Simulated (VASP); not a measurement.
These are PBE GGA with D3 dispersion (Becke-Johnson damping), VASP's PBE PAW potentials (set 64) (plane waves; VASP) values and carry that method's errors.

Input for VASP

**INCAR**
```
GGA = PE
LVHAR = .TRUE.
ALGO = Normal
LORBIT = 11
LCHARG = .FALSE.
SYMPREC = 1E-4
NELMIN = 4
LASPH = .TRUE.
LMAXMIX = 4
SIGMA = 0.1
ISMEAR = 1   ! Methfessel-Paxton
LDIPOL = .TRUE.
LREAL = Auto   ! projection in real space or not
IVDW = 12   ! D3, Becke-Johnson
NELM = 100   ! most electronic steps
EDIFF = 1E-6   ! SCF stop (eV)
LWAVE = .FALSE.
SYSTEM = C on Sc
DIPOL = 0.5 0.5 0.5
IDIPOL = 3
PREC = Normal
ENCUT = 450   ! plane-wave cut-off (eV)
```

**POSCAR**
```
C on Sc
1
    6.5085480000     0.0000000000     0.0000000000
   -3.2542740000     5.6365680000     0.0000000000
    0.0000000000     0.0000000000    23.1700000000
Sc C
12 14
Direct
  0.1679730710   0.3323494024   0.3322760499
  0.1687141522   0.3210433952   0.5644722787
  0.3340173151   0.1690539675   0.4421720645
  0.1667209849   0.8334595374   0.3340984185
  0.1658471123   0.8256517107   0.5564433113
  0.3351633149   0.6672218505   0.4440469444
  0.6667157693   0.3353479693   0.3327537939
  0.6812886929   0.3460557551   0.5568501843
  0.8325920156   0.1670166144   0.4453581933
  0.6651375227   0.8320977673   0.3323381237
  0.6510588353   0.8407073831   0.5642815408
  0.8313546437   0.6631759495   0.4419060638
  0.3509997891   0.2673447937   0.6660532090
  0.3021598563   0.4578886485   0.6722816235
  0.4888293310   0.6974092075   0.6698990848
  0.4440530514   0.8914335963   0.6634018060
  0.6376339038   0.1312953358   0.6691127670
  0.5897770178   0.3194432757   0.6750016454
  0.7772885676   0.5579152333   0.6670611160
  0.7264189350   0.7457799074   0.6738119685
  0.9176561592   0.9820273187   0.6679088195
  0.8747841902   0.1759182713   0.6682502621
  0.0661613847   0.4124133516   0.6714547539
  0.0174481303   0.6032265637   0.6648404134
  0.2057319946   0.8407686458   0.6737842953
  0.1566972593   0.0283975482   0.6674532687
```

KPOINTS:
```
Automatic mesh
0
Gamma
4 4 1
0 0 0
```

POTCAR, in this order: Sc_sv C (PBE.64 set). Program: vasp_std. Read from the step before: WAVECAR.

What VASP printed:

File OSZICAR:
```
       N       E                     dE             d eps       ncg     rms          rms(c)
DAV:   1    -0.199703998476E+03   -0.19970E+03   -0.16490E-02  3416   0.393E-01    0.349E-01
DAV:   2    -0.200087164727E+03   -0.38317E+00   -0.13034E+00  3336   0.354E+00    0.299E+00
DAV:   3    -0.199694905583E+03    0.39226E+00   -0.15025E+00  3504   0.275E+00    0.142E-01
DAV:   4    -0.199698076638E+03   -0.31711E-02   -0.30701E-02  3344   0.444E-01    0.363E-02
DAV:   5    -0.199698226120E+03   -0.14948E-03   -0.18135E-03  3280   0.120E-01    0.266E-02
DAV:   6    -0.199698219808E+03    0.63113E-05   -0.21283E-04  2960   0.530E-02    0.155E-02
DAV:   7    -0.199698219779E+03    0.29275E-07   -0.45416E-05  2576   0.264E-02    0.108E-02
DAV:   8    -0.199698217875E+03    0.19041E-05   -0.16113E-05  2264   0.166E-02    0.632E-03
DAV:   9    -0.199698217902E+03   -0.26572E-07   -0.58365E-06  2184   0.132E-02
   1 F= -.20514731E+03 E0= -.20514583E+03  d E =-.445730E-02
```

File OUTCAR:
```
------------------------ aborting loop because EDIFF is reached ----------------------------------------
 Edisp (eV)   -5.44909
  FORCE on cell =-STRESS in cart. coord.  units (eV):
  Direction    XX          YY          ZZ          XY          YZ          ZX
  --------------------------------------------------------------------------------------
  Total       7.16539     6.97183   -18.58198     0.16996     0.06242     0.00364
  in kB      13.50596    13.14112   -35.02495     0.32035     0.11766     0.00687
  external pressure =       -2.79 kB  Pullay stress =        0.00 kB
  volume of cell :      850.01
      direct lattice vectors                 reciprocal lattice vectors
     6.508548000  0.000000000  0.000000000     0.153644100  0.088706461  0.000000000
    -3.254274000  5.636568000  0.000000000     0.000000000  0.177412922  0.000000000
     0.000000000  0.000000000 23.170000000     0.000000000  0.000000000  0.043159258
 POSITION                                       TOTAL-FORCE (eV/Angst)
 -----------------------------------------------------------------------------------
      0.01170      1.87331      7.69884        -0.054611      0.053084      0.097034
      0.05332      1.80958     13.07882        -0.253712      0.026028      0.543398
      1.62382      0.95288     10.24513         0.091942     -0.089060      0.374961
     -1.62719      4.69785      7.74106         0.030747     -0.018025      0.161730
     -1.60747      4.65384     12.89279        -0.047917      0.218094      0.723499
      0.01010      3.76084     10.28857        -0.037136     -0.096628      0.320619
      3.24804      1.89021      7.70991         0.040746     -0.048592      0.141793
      3.30804      1.95057     12.90222        -0.182968     -0.237697      0.722204
      4.87545      0.94140     10.31895         0.050743     -0.025070      0.155643
      1.62121      4.69018      7.70027        -0.025152      0.022890      0.117400
      1.50156      4.73870     13.07440         0.398165      0.041265      0.574509
      3.25276      3.73804     10.23896        -0.044463      0.160265      0.354768
      1.41449      1.50691     15.43245        -0.547884      0.327743      0.899589
      0.47653      2.58092     15.57677        -0.372555     -0.143607     -0.790760
      0.91201      3.93099     15.52156         0.607088      0.494110     -0.138928
     -0.01083      5.02463     15.37102         0.176111     -0.247224      1.055695
      3.72280      0.74006     15.50334        -0.130949     -0.368212     -0.318792
      2.79904      1.80056     15.63979         0.192730     -0.113299     -1.883247
      3.24341      3.14473     15.45581         0.214836     -0.522578      0.769108
      2.30096      4.20364     15.61222         0.069263      0.196129     -1.404500
      2.77682      5.53526     15.47545         0.145259      0.188093     -0.045010
      5.12109      0.99158     15.48336        -0.080823     -0.125404     -0.298805
     -0.91149      2.32460     15.55761        -0.096895     -0.036762     -0.897015
     -1.84950      3.40013     15.40435        -0.144979      0.194348      0.933873
     -1.39707      4.73905     15.61158        -0.152169     -0.010407     -2.280703
      0.92746      0.16006     15.46489         0.154584      0.160515      0.111936
 -----------------------------------------------------------------------------------
    total drift:                                0.000793      0.010930     -0.001056
  FREE ENERGIE OF THE ION-ELECTRON SYSTEM (eV)
  ---------------------------------------------------
  free  energy   TOTEN  =      -205.1473113767 eV

  energy  without entropy=     -205.1428540783  energy(sigma->0) =     -205.14582561

 total charge

# of ion       s       p       d       tot
------------------------------------------
    1        2.288   6.065   1.022   9.376
    2        2.237   6.079   1.058   9.374
    3        2.275   6.118   0.996   9.389
    4        2.291   6.064   1.035   9.390
    5        2.253   6.086   1.033   9.372
    6        2.273   6.118   0.987   9.377
    7        2.289   6.065   1.030   9.384
    8        2.256   6.078   1.036   9.370
    9        2.270   6.115   0.987   9.372
   10        2.289   6.065   1.022   9.376
   11        2.238   6.080   1.065   9.382
   12        2.276   6.118   1.001   9.394
   13        0.857   1.786   0.000   2.643
   14        0.863   1.807   0.000   2.670
   15        0.861   1.799   0.000   2.660
   16        0.853   1.776   0.000   2.630
   17        0.864   1.792   0.000   2.656
   18        0.864   1.799   0.000   2.664
   19        0.859   1.783   0.000   2.642
   20        0.865   1.803   0.000   2.667
   21        0.862   1.798   0.000   2.661
   22        0.865   1.799   0.000   2.665
   23        0.865   1.804   0.000   2.669
   24        0.857   1.777   0.000   2.634
   25        0.865   1.795   0.000   2.660
   26        0.863   1.790   0.000   2.652
--------------------------------------------------
tot         39.298  98.159  12.272 149.728
```
(Selected blocks of OUTCAR.)

This is a single-point run: the electronic loop converged, but the atoms are not relaxed, and forces reach 2.29 eV/Å.  At this cut-off the stress carries a Pulay error, which pulls relaxed volumes low.

The cell is a stack of two materials on one in-plane lattice.
